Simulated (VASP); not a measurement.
# A VASP study of InSe (PBEsol): structure first, properties next, part 3 of 5

How well does PBEsol reproduce what experiment finds for InSe? The cell is relaxed first, and properties follow on it. The start is a cell from a database of measured crystal structures.

VASP 6.6.1; PBEsol; plane waves and PAW (In_d, Se).

So far, gap on the k-mesh (eV): 0.418 in steps 2, 3 and 4. The relaxed cell has a = 4.009, c = 17.016 Å (conventional setting).

The database entry behind the starting cell differs from later determinations by our own check (c about 1.7 % long), so it need not match the best structure at ambient conditions.

## (5) Band structure (PBEsol)

Levels along the symmetry lines show where the bands peak and cross; KPOINTS_OPT computes them in the converged potential.

INCAR reads:

```
SYSTEM = InSe
PREC = Accurate
ENCUT = 400
EDIFF = 1E-06
NELM = 100
ISMEAR = 0
SIGMA = 0.05
LREAL = .FALSE.
ALGO = Normal
GGA = PS
NBANDS = 59
LORBIT = 11
LWAVE = .FALSE.
LCHARG = .FALSE.
KPAR = 4
```

POSCAR reads:

```
InSe
1.0
    4.0086125640      0.0000000000      0.0000000000
   -2.0043062820      3.4715603143      0.0000000000
    0.0000000000      0.0000000000     17.0163303902
In Se
4 4
Direct
    0.3333333333      0.6666666667      0.1684575459
    0.6666666667      0.3333333333      0.6684575459
    0.3333333333      0.6666666667      0.3315424541
    0.6666666667      0.3333333333      0.8315424541
    0.3333333333      0.6666666667      0.5932643423
    0.6666666667      0.3333333333      0.0932643423
    0.3333333333      0.6666666667      0.9067356577
    0.6666666667      0.3333333333      0.4067356577
```

KPOINTS reads:

```
Automatic mesh
0
Gamma
7 7 2
0 0 0
```

KPOINTS_OPT reads:

```
Line mode
12
Line-mode
Reciprocal
  0.00000000   0.00000000   0.00000000 GAMMA
  0.50000000   0.00000000   0.00000000 M

  0.50000000   0.00000000   0.00000000 M
  0.33333333   0.33333333   0.00000000 K

  0.33333333   0.33333333   0.00000000 K
  0.00000000   0.00000000   0.00000000 GAMMA

  0.00000000   0.00000000   0.00000000 GAMMA
  0.00000000   0.00000000   0.50000000 A

  0.00000000   0.00000000   0.50000000 A
  0.50000000   0.00000000   0.50000000 L

  0.50000000   0.00000000   0.50000000 L
  0.33333333   0.33333333   0.50000000 H

  0.33333333   0.33333333   0.50000000 H
  0.00000000   0.00000000   0.50000000 A

  0.50000000   0.00000000   0.50000000 L
  0.50000000   0.00000000   0.00000000 M

  0.33333333   0.33333333   0.00000000 K
  0.33333333   0.33333333   0.50000000 H
```

The projector-augmented-wave data sets are In_d and Se (PBE family, release 64).

Launch:

```
mpirun -np 4 vasp_std
```

What it wrote:

```text
[... set-up lines as in an earlier step ...]
 entering main loop
       N       E                     dE             d eps       ncg     rms          rms(c)
DAV:   1     0.705709231907E+03    0.70571E+03   -0.28303E+04  1896   0.120E+03
DAV:   2     0.750466049333E+02   -0.63066E+03   -0.59716E+03  1888   0.343E+02
DAV:   3    -0.253355657537E+02   -0.10038E+03   -0.96624E+02  2233   0.151E+02
DAV:   4    -0.318812269370E+02   -0.65457E+01   -0.64831E+01  2360   0.392E+01
DAV:   5    -0.321145769876E+02   -0.23335E+00   -0.23319E+00  2392   0.737E+00    0.978E+00
DAV:   6    -0.312470526678E+02    0.86752E+00   -0.87529E-01  2608   0.137E+01    0.575E+00
DAV:   7    -0.311907287224E+02    0.56324E-01   -0.76638E-01  2760   0.478E+00    0.127E+00
DAV:   8    -0.311822557480E+02    0.84730E-02   -0.84340E-02  2752   0.259E+00    0.981E-01
DAV:   9    -0.311826495130E+02   -0.39376E-03   -0.14144E-02  2192   0.406E-01    0.424E-01
DAV:  10    -0.311826569250E+02   -0.74120E-05   -0.12007E-03  3152   0.297E-01    0.182E-01
DAV:  11    -0.311828193958E+02   -0.16247E-03   -0.59579E-04  2256   0.173E-01    0.550E-02
DAV:  12    -0.311828059876E+02    0.13408E-04   -0.72409E-05  2688   0.798E-02    0.278E-02
DAV:  13    -0.311828109542E+02   -0.49666E-05   -0.13413E-05  2200   0.159E-02    0.196E-02
DAV:  14    -0.311828139747E+02   -0.30204E-05   -0.35678E-06  1642   0.155E-02    0.536E-03
DAV:  15    -0.311828140186E+02   -0.43941E-07   -0.59206E-07  1600   0.438E-03
   1 F= -.31182814E+02 E0= -.31182814E+02  d E =-.192292E-10
 Start KPOINTS_OPT (optional k-point list driver)
k-point batch [1-16\108]
       N       E                     dE             ncg
DAV:   1     0.429568066087E+04   -0.14653E+05     1920
DAV:   2    -0.578815271886E+04   -0.10084E+05     1896
DAV:   3    -0.745278911843E+04   -0.16646E+04     2238
DAV:   4    -0.756018728337E+04   -0.10740E+03     2272
DAV:   5    -0.756408139454E+04   -0.38941E+01     2512
DAV:   6    -0.756423798462E+04   -0.15659E+00     2856
DAV:   7    -0.756424228602E+04   -0.43014E-02     2816
DAV:   8    -0.756424240409E+04   -0.11807E-03     2920
DAV:   9    -0.756424240752E+04   -0.34284E-05     1896
DAV:  10    -0.756424240784E+04   -0.32287E-06     1440
[...]
k-point batch [97-108\108]
       N       E                     dE             ncg
DAV:   1     0.108433670147E+05   -0.23615E+05     1472
DAV:   2     0.337030622840E+04   -0.74731E+04     1416
DAV:   3     0.221429724501E+04   -0.11560E+04     1666
DAV:   4     0.214279130075E+04   -0.71506E+02     1808
DAV:   5     0.214008458988E+04   -0.27067E+01     1944
DAV:   6     0.213995198316E+04   -0.13261E+00     2288
DAV:   7     0.213995017777E+04   -0.18054E-02     2165
DAV:   8     0.213995010471E+04   -0.73059E-04     2184
DAV:   9     0.213995010281E+04   -0.19023E-05     1450
DAV:  10     0.213995010259E+04   -0.21926E-06     1224
```

Run time: 2.7 min. Hardware: 4 MPI ranks of Intel Xeon Platinum 8488C (Sapphire Rapids), shared host; peak memory 1.6 GiB; 9.7 min of CPU time.

From OUTCAR (step 5):

```text
   k-points           NKPTS =     16   k-points in BZ     NKDIM =     16   number of bands    NBANDS=     59

   NELECT =      76.0000    total number of electrons

 E-fermi :   3.9874

 k-point     1 :       0.0000    0.0000    0.0000
  band No.  band energies     occupation
    ...
     34       2.6559      2.00000
     35       2.6559      2.00000
     36       2.7357      2.00000
     37       2.7357      2.00000
     38       3.7830      2.00000
     39       4.2012      0.00000
     40       5.4373      0.00000
     41       5.8812      0.00000
     42       5.8824      0.00000
     43       8.0504      0.00000
    ...

  Total       -0.0677545     -0.0677545     -0.0113866     -0.0000000      0.0000000      0.0000000
  in kB       -0.4584204     -0.4584204     -0.0770403     -0.0000000      0.0000000      0.0000000
  external PRESSURE =      -0.3312937 kB  Pullay stress =       0.0000000 kB

 POSITION                                       TOTAL-FORCE (eV/Angst)
 -----------------------------------------------------------------------------------
     -0.00000      2.31437      2.86653        -0.000000     -0.000000     -0.004230
      2.00431      1.15719     11.37469         0.000000      0.000000     -0.004230
     -0.00000      2.31437      5.64164        -0.000000     -0.000000      0.004230
      2.00431      1.15719     14.14980         0.000000     -0.000000      0.004230
     -0.00000      2.31437     10.09518         0.000000     -0.000000     -0.007532
      2.00431      1.15719      1.58702        -0.000000      0.000000     -0.007532
     -0.00000      2.31437     15.42931         0.000000      0.000000      0.007532
      2.00431      1.15719      6.92115        -0.000000      0.000000      0.007532
 -----------------------------------------------------------------------------------
    total drift:                               -0.000000      0.000000      0.000000

  FREE ENERGIE OF THE ION-ELECTRON SYSTEM (eV)
  ---------------------------------------------------
  free  energy   TOTEN  =       -31.1828140186 eV

  energy  without entropy=      -31.1828140186  energy(sigma->0) =      -31.18281402

[... 9 parts as in an earlier step ...]

[... 7 further parts left out ...]
```

Spin-orbit coupling is off here; with elements this heavy it splits and shifts levels by tenths of an eV or more.

Numbers from this step:

```
SCF cycles                        : 15
bands                             : 59
Fermi energy                      : 3.987 eV
pressure                          : -0.03313 GPa
least gap on mesh and path        : 0.4181 eV
least direct gap on mesh and path : 0.4182 eV
```

The electronic bands at the labelled points (eV, zero at the valence-band top; v1 is the highest filled band, c1 the lowest empty one):

| point | v4 | v3 | v2 | v1 | c1 | c2 | c3 | c4 |
| --- | --- | --- | --- | --- | --- | --- | --- | --- |
| Γ | -1.13 | -1.05 | -1.05 | 0.00 | 0.42 | 1.65 | 2.10 | 2.10 |
| 0.45 of the way | -1.62 | -1.48 | -0.96 | -0.46 | 1.99 | 2.14 | 2.14 | 2.59 |
| M | -2.07 | -2.00 | -1.97 | -1.38 | 1.22 | 1.23 | 1.87 | 1.96 |
| 0.55 of the way | -2.34 | -1.96 | -1.91 | -1.40 | 1.88 | 1.91 | 1.94 | 2.54 |
| K | -2.06 | -2.06 | -1.70 | -1.70 | 1.53 | 2.05 | 2.50 | 2.50 |
| 0.45 of the way | -2.19 | -1.80 | -0.90 | -0.90 | 2.22 | 2.35 | 2.56 | 2.68 |
| Γ | -1.13 | -1.05 | -1.05 | 0.00 | 0.42 | 1.65 | 2.10 | 2.10 |
| 0.45 of the way | -1.11 | -1.05 | -1.05 | -0.33 | 0.73 | 1.55 | 2.10 | 2.10 |
| A | -1.08 | -1.08 | -0.87 | -0.87 | 1.20 | 1.20 | 2.11 | 2.11 |
| 0.45 of the way | -1.53 | -1.53 | -0.64 | -0.64 | 1.99 | 1.99 | 2.41 | 2.41 |
| L | -2.04 | -2.04 | -1.69 | -1.69 | 1.47 | 1.47 | 1.62 | 1.62 |
| 0.55 of the way | -2.11 | -2.11 | -1.61 | -1.61 | 1.89 | 1.89 | 2.22 | 2.22 |
| H | -2.30 | -2.30 | -1.56 | -1.56 | 1.75 | 1.75 | 2.37 | 2.37 |
| 0.45 of the way | -2.21 | -2.21 | -0.88 | -0.88 | 2.36 | 2.36 | 2.56 | 2.56 |
| A | -1.08 | -1.08 | -0.87 | -0.87 | 1.20 | 1.20 | 2.11 | 2.11 |
| jump to L | -2.04 | -2.04 | -1.69 | -1.69 | 1.47 | 1.47 | 1.62 | 1.62 |
| 0.45 of the way | -2.11 | -2.00 | -1.89 | -1.49 | 1.28 | 1.39 | 1.72 | 1.84 |
| M | -2.07 | -2.00 | -1.97 | -1.38 | 1.22 | 1.23 | 1.87 | 1.96 |
| jump to K | -2.06 | -2.06 | -1.70 | -1.70 | 1.53 | 2.05 | 2.50 | 2.50 |
| 0.45 of the way | -2.16 | -2.16 | -1.63 | -1.63 | 1.58 | 1.96 | 2.44 | 2.44 |
| H | -2.30 | -2.30 | -1.56 | -1.56 | 1.75 | 1.75 | 2.37 | 2.37 |

Of the projections kept (In, Se), the largest for each band there; the rest of the weight can lie on other orbitals:

| point | v4 | v3 | v2 | v1 | c1 | c2 | c3 | c4 |
| --- | --- | --- | --- | --- | --- | --- | --- | --- |
| Γ | Se 0.85 | Se 0.87 | Se 0.87 | Se 0.75 | In 0.50 | Se 0.64 | In 0.63 | In 0.71 |
| M | Se 0.81 | In 0.52 | Se 0.79 | Se 0.51 | In 0.66 | Se 0.51 | Se 0.54 | In 0.57 |
| K | Se 0.84 | Se 0.84 | In 0.59 | In 0.59 | In 0.57 | Se 0.53 | In 0.60 | In 0.60 |
| Γ | Se 0.85 | Se 0.87 | Se 0.87 | Se 0.75 | In 0.50 | Se 0.64 | In 0.63 | In 0.71 |
| A | Se 0.86 | Se 0.86 | Se 0.69 | Se 0.69 | Se 0.59 | Se 0.59 | In 0.65 | In 0.65 |
| L | Se 0.78 | Se 0.78 | In 0.51 | In 0.51 | In 0.55 | In 0.55 | In 0.57 | In 0.57 |

The path finds the gap of the mesh within 0.02 eV, so the mesh comes close to both band edges.

## (6) Density of states (PBEsol)

A density of states needs more k-points than a total energy; ISMEAR = -5 takes tetrahedra, and LORBIT projects the states on the PAW spheres. The mesh is finer than in the run before.

Changes to INCAR since step 5:

```diff
@@ -5,3 +5,3 @@
 NELM = 100
-ISMEAR = 0
+ISMEAR = -5
 SIGMA = 0.05
@@ -15 +15,2 @@
 KPAR = 4
+NEDOS = 2001
```

POSCAR is that of step 5.

KPOINTS reads:

```
Automatic mesh
0
Gamma
10 10 2
0 0 0
```

Launch:

```
mpirun -np 4 vasp_std
```

What it wrote:

```text
[... set-up lines as in an earlier step ...]
 entering main loop
       N       E                     dE             d eps       ncg     rms          rms(c)
DAV:   1     0.707984844585E+03    0.70798E+03   -0.28165E+04  3304   0.120E+03
DAV:   2     0.764314368043E+02   -0.63155E+03   -0.59848E+03  3312   0.345E+02
DAV:   3    -0.251527137105E+02   -0.10158E+03   -0.97915E+02  3903   0.152E+02
DAV:   4    -0.318807451184E+02   -0.67280E+01   -0.66618E+01  4080   0.395E+01
DAV:   5    -0.321177250989E+02   -0.23698E+00   -0.23680E+00  4224   0.744E+00    0.972E+00
DAV:   6    -0.312514560052E+02    0.86627E+00   -0.86360E-01  4517   0.137E+01    0.577E+00
DAV:   7    -0.311953388008E+02    0.56117E-01   -0.76877E-01  4824   0.481E+00    0.125E+00
DAV:   8    -0.311865919081E+02    0.87469E-02   -0.85816E-02  4832   0.260E+00    0.990E-01
DAV:   9    -0.311869922179E+02   -0.40031E-03   -0.14081E-02  3888   0.403E-01    0.454E-01
DAV:  10    -0.311870344542E+02   -0.42236E-04   -0.11934E-03  5536   0.287E-01    0.177E-01
DAV:  11    -0.311871879152E+02   -0.15346E-03   -0.56881E-04  3944   0.175E-01    0.469E-02
DAV:  12    -0.311871788853E+02    0.90299E-05   -0.69775E-05  4656   0.751E-02    0.269E-02
DAV:  13    -0.311871843546E+02   -0.54693E-05   -0.13419E-05  3728   0.158E-02    0.164E-02
DAV:  14    -0.311871868584E+02   -0.25038E-05   -0.32067E-06  2970   0.156E-02    0.546E-03
DAV:  15    -0.311871868405E+02    0.17907E-07   -0.51414E-07  2808   0.491E-03
   1 F= -.31187187E+02 E0= -.31187187E+02  d E =0.000000E+00
```

Wall time 65 s (4 MPI ranks); peak memory 1.6 GiB; 3.8 min of CPU time.

From OUTCAR (step 6):

```text
   k-points           NKPTS =     28   k-points in BZ     NKDIM =     28   number of bands    NBANDS=     59

   NELECT =      76.0000    total number of electrons

 E-fermi :   3.7954

 k-point     1 :       0.0000    0.0000    0.0000
  band No.  band energies     occupation
    ...
     34       2.6548      2.00000
     35       2.6548      2.00000
     36       2.7346      2.00000
     37       2.7346      2.00000
     38       3.7825      2.00000
     39       4.2008      0.00000
     40       5.4369      0.00000
     41       5.8809      0.00000
     42       5.8820      0.00000
     43       8.0502      0.00000
    ...

  Total       -0.0870508     -0.0870508     -0.0033292      0.0000000     -0.0000000      0.0000000
  in kB       -0.5889775     -0.5889775     -0.0225249      0.0000000     -0.0000000      0.0000000
  external PRESSURE =      -0.4001600 kB  Pullay stress =       0.0000000 kB

 POSITION                                       TOTAL-FORCE (eV/Angst)
 -----------------------------------------------------------------------------------
     -0.00000      2.31437      2.86653         0.000000     -0.000000     -0.003549
      2.00431      1.15719     11.37469        -0.000000      0.000000     -0.003549
     -0.00000      2.31437      5.64164         0.000000     -0.000000      0.003549
      2.00431      1.15719     14.14980        -0.000000      0.000000      0.003549
     -0.00000      2.31437     10.09518        -0.000000      0.000000     -0.008093
      2.00431      1.15719      1.58702         0.000000      0.000000     -0.008093
     -0.00000      2.31437     15.42931        -0.000000     -0.000000      0.008093
      2.00431      1.15719      6.92115         0.000000     -0.000000      0.008093
 -----------------------------------------------------------------------------------
    total drift:                               -0.000000      0.000000      0.000000

  FREE ENERGIE OF THE ION-ELECTRON SYSTEM (eV)
  ---------------------------------------------------
  free  energy   TOTEN  =       -31.1871868405 eV

  energy  without entropy=      -31.1871868405  energy(sigma->0) =      -31.18718684

[... 7 parts as in an earlier step ...]

[... 9 further parts left out ...]
```

Numbers from this step:

```yaml
irreducible_k_points: 28
free_energy_toten: -31.19 eV
fermi_energy: 3.795 eV
pressure: -0.04002 GPa
gap_on_the_k_mesh: 0.4183 eV
least_direct_gap_on_the_k_mesh: 0.4183 eV
```

The density of states has structure finer than the step of the table below, so its rows give means over 0.5 eV, whole bins alone (the curve runs from -12.0 to 3.82 eV). Peaks (eV: height): total -6.20: 11.8, -6.00: 13.7, -2.01: 11.8, 2.04: 9.63; Se p -5.45: 1.90, -3.46: 2.58, -2.01: 5.15, 2.04: 2.10; In p -3.52: 1.08, -2.01: 1.14, -1.53: 1.04, 3.62: 1.63; In s -6.20: 5.10, -6.00: 5.34, -5.45: 2.31, 2.18: 1.94; In d -6.00: 0.0983, -2.01: 0.224, 1.97: 0.257, 3.62: 0.245.

States under -12.0 eV and over 3.8 eV are left out. Density of states against energy, zero at the valence-band top; means over each step; values in states/eV/cell:

| energy (eV) | total | Se p | In p | In s | In d | Se s | Se d |
| --- | --- | --- | --- | --- | --- | --- | --- |
| -7.0 | 0 | 0 | 0 | 0 | 0 | 0 | 0 |
| -6.5 | 1.45 | 0.213 | 0.0129 | 0.617 | 0.0105 | 0.0227 | 0.00649 |
| -6.0 | 6.51 | 0.731 | 0.125 | 2.64 | 0.0463 | 0.346 | 0.0197 |
| -5.5 | 3.36 | 0.805 | 0.150 | 0.954 | 0.0189 | 0.0397 | 0.0170 |
| -5.0 | 1.87 | 0.447 | 0.0719 | 0.521 | 0.0185 | 0.0688 | 0.00846 |
| -4.5 | 1.33 | 0.316 | 0.0343 | 0.373 | 0.0169 | 0.0809 | 0.00476 |
| -4.0 | 1.57 | 0.400 | 0.0550 | 0.345 | 0.0222 | 0.0926 | 0.00297 |
| -3.5 | 5.72 | 1.78 | 0.718 | 0.166 | 0.0597 | 0.0519 | 0.0120 |
| -3.0 | 5.14 | 1.86 | 0.555 | 0.0995 | 0.0844 | 0.0342 | 0.0136 |
| -2.5 | 7.94 | 3.18 | 0.843 | 0.115 | 0.137 | 0.0541 | 0.0232 |
| -2.0 | 9.64 | 4.19 | 0.943 | 0.118 | 0.192 | 0.0645 | 0.0264 |
| -1.5 | 6.37 | 2.53 | 0.863 | 0.215 | 0.132 | 0.0189 | 0.0145 |
| -1.0 | 3.40 | 1.28 | 0.514 | 0.134 | 0.0616 | 0.0115 | 0.00443 |
| -0.5 | 1.33 | 0.543 | 0.174 | 0.0415 | 0.0266 | 0.00772 | 0.00117 |
| 0.0 | 0.108 | 0.0477 | 0.0127 | 0.00247 | 0.00236 | 8.0e-4 | 0 |
| 0.5 | 0.00518 | 0.00120 | 6.8e-5 | 0.00119 | 0 | 5.5e-4 | 0 |
| 1.0 | 0.0859 | 0.0206 | 0.00234 | 0.0188 | 3.6e-4 | 0.00838 | 3.0e-4 |
| 1.5 | 2.29 | 0.403 | 0.174 | 0.319 | 0.0653 | 0.0780 | 0.0342 |
| 2.0 | 8.30 | 1.76 | 0.531 | 1.50 | 0.211 | 0.194 | 0.124 |
| 2.5 | 4.54 | 0.922 | 0.393 | 0.953 | 0.0866 | 0.0973 | 0.0876 |
| 3.0 | 0.926 | 0.107 | 0.167 | 0.0779 | 0.0211 | 0.0326 | 0.0218 |
| 3.5 | 4.95 | 0.472 | 0.986 | 0.112 | 0.151 | 0.143 | 0.137 |

The gap on this mesh is 0.42 eV. In the top eV of the valence band the largest shares in the PAW spheres are Se p 39 % and In p 14 %; in the lowest eV of the conduction band, Se p 21 %, In s 19 % and Se s 7 %. The rest lies in smaller channels or between the spheres.

[end of part 3 of 5]

[Lines on the potential files, build, host, timing and source positions are cut from VASP's logs without a mark.]

[Logs are printed without paths, hosts, clocks, repeated set-up lines and the standing remarks that a program may print on its own settings, such as how far it seeks lower states.]

[Hosts, paths, dates, database ids (printed as entryN), source tags and the programs' standing remarks are cut or masked in the printed files.]

[A measured line is paired with the nearest computed mode of its activity, which favours agreement.]

[In band tables of VASP the shares of atoms and orbitals are scaled to a sum of 1 inside the atoms' spheres.]
